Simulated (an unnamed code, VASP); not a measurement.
## P2F in VASP and in the unnamed code

```
CELL_PARAMETERS angstrom
3.25406 0.00000 0.00000
-1.62703 2.81809 0.00000
0.00000 0.00000 16.74525
ATOMIC_POSITIONS crystal
P 0.33333 0.66667 0.31324
P 0.66667 0.33333 0.23887
F 0.66667 0.83333 0.39870
```

Alike in both runs: functional PBE; dispersion D3(BJ); k mesh 9 × 9 × 1; occupations gaussian, width 0.05 eV; collinear spin.

The unnamed code relaxed the structure, and its values are those at the end. VASP's run is a single point on that final structure, the one shown.

|  | VASP | unnamed code |
| --- | --- | --- |
| version | VASP 6.6.1 | unnamed code |
| potentials or method | VASP PAW PBE potentials, release 64 (P, F) | scalar-relativistic, plane waves, PAW |
| plane-wave cutoff (eV) | 520 | 420 |
| valence electrons in the cell | 17 | 17 |

|  | VASP | unnamed code | unnamed code less VASP |
| --- | --- | --- | --- |
| gap on the k mesh at the Fermi level (eV) | none | none | - |
| rms of the force components (eV/Å) | 0.683 | 0.692 | +0.0089 |
| net moment per atom (μB) | 0.00 | 0.00 | 0.000 |

A gap of «none» marks a metal or a gap that the smearing closes. With one functional, cell and mesh, what is left measures potentials, basis and numerics. The unnamed code warned: «filled_band_counts_differ_across_k_points».

Run times:

|  | VASP | unnamed code |
| --- | --- | --- |
| wall time | not given | 60 s |
| run on | 1 core | 1 thread |
| processor | Intel Xeon Platinum 8375C (Ice Lake) | Arm Neoverse V1 |
| launch command | `mpirun -np 1 vasp_std > vasp.out` | `dft run input.yaml --threads 1 --pin off --max-ram 3072MiB --backend cpu --events-out ev --progress --plain --runs-dir out` |

Each run was timed once on a host shared with other jobs, which can slow it. The unnamed code's time covers its whole relaxation, of 4 steps. The unnamed code was a development build. These times show the scale of the cost.
